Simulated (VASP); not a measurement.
Si2Ru:

```
Si Ru
1.0
     3.42805    0.00000    0.00000
    -1.71403    2.96878    0.00000
     0.00000    0.00000    3.99068
Si Ru
2 1
Direct
  0.33333 0.66667 0.50000
  0.66667 0.33333 0.50000
  0.00000 0.00000 0.00000
```

The cell was built by a generator and needn't be a form met in nature.

```yaml
Program: VASP 6.6.1
Task: relaxation of cell and atoms
Functional: PBE
Potentials_or_basis: VASP PAW PBE potentials, release 64 (Si, Ru_pv)
Cutoff: 520 eV
k_mesh: 7 × 7 × 5
Occupations: gaussian, width 0.15 eV
Spin: no spin polarisation
```

At the start: pressure 41.8 GPa; volume 13.54 Å³/atom.

Q: Where does the relaxation end?

A: Over 15 steps the energy falls by 1244.1 meV/atom and the volume is 13.43 Å³/atom (-0.8 %); space group P6/mmm (No. 191, to 0.05 Å).

The path:
```tsv
step	energy change (eV)	largest force (eV/Å)	pressure (GPa)	volume (Å³)
1	0.0000	0.0000	41.82	40.61
2	-0.6842	0.0000	-22.52	63.39
3	-1.8612	0.0000	-10.17	50.99
4	-1.8659	0.0000	-9.04	50.53
5	-2.5757	0.0000	-7.78	46.45
6	-1.8192	0.0000	69.35	32.70
7	-3.1551	0.0000	-2.43	43.12
8	-3.6325	0.0000	12.30	38.07
9	-3.6410	0.0000	9.11	38.77
10	-3.5694	0.0000	-1.39	41.25
11	-3.7271	0.0000	2.41	39.76
12	-3.7274	0.0000	2.17	39.87
13	-3.7276	0.0000	2.31	39.83
14	-3.7280	0.0000	-1.35	40.78
15	-3.7324	0.0000	0.44	40.30
```

Final structure:
```
Si Ru
1.0
     4.11158    0.00000    0.00000
    -2.05579    3.56074    0.00000
     0.00000    0.00000    2.75296
Si Ru
2 1
Direct
  0.33333 0.66667 0.50000
  0.66667 0.33333 0.50000
  0.00000 0.00000 0.00000
```

Cost: the PBE cell relaxation behind this (3 atoms in its input) took 37 s on one MPI rank of Intel Xeon 6975P-C (Granite Rapids). Command: `mpirun -np 1 vasp_std > vasp.out`. The host was shared with other jobs, which can slow a run.
